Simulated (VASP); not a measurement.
Co2Si (sg62): the formation energy from VASP (plane waves, PAW) at several levels of theory. The references are the elements' solids at the same level; no temperature or zero-point terms are added.

| level | formation energy (eV/atom) |
|---|---|
| PBE | -0.455 |
| PBEsol | -0.545 |

The cell of the PBE run:

```xyz
12
Lattice="3.7105 0.0000 0.0000 0.0000 4.8740 0.0000 0.0000 0.0000 7.0333" Properties=species:S:1:pos:R:3 pbc="T T T"
Co     0.9276     2.6143     5.5028
Co     0.9276     0.1773     5.0471
Co     2.7829     2.2597     1.5305
Co     2.7829     4.6967     1.9862
Co     0.9276     0.8472     0.4564
Co     0.9276     3.2841     3.0603
Co     2.7829     4.0268     6.5769
Co     2.7829     1.5898     3.9730
Si     0.9276     3.4263     0.7427
Si     0.9276     0.9893     2.7740
Si     2.7829     1.4477     6.2906
Si     2.7829     3.8847     4.2593
```
Both Co2Si runs started spin-polarised; the PBEsol run ended ferromagnetic, with 1.66 μB per 12-atom cell.

Only levels that ran to the end are used. Left out are those held back, those with too coarse a band path, GW runs whose mesh misses a band edge, hybrids' fits of cells that aren't cubic and levels without matching references; a question may draw on a part of the rest.
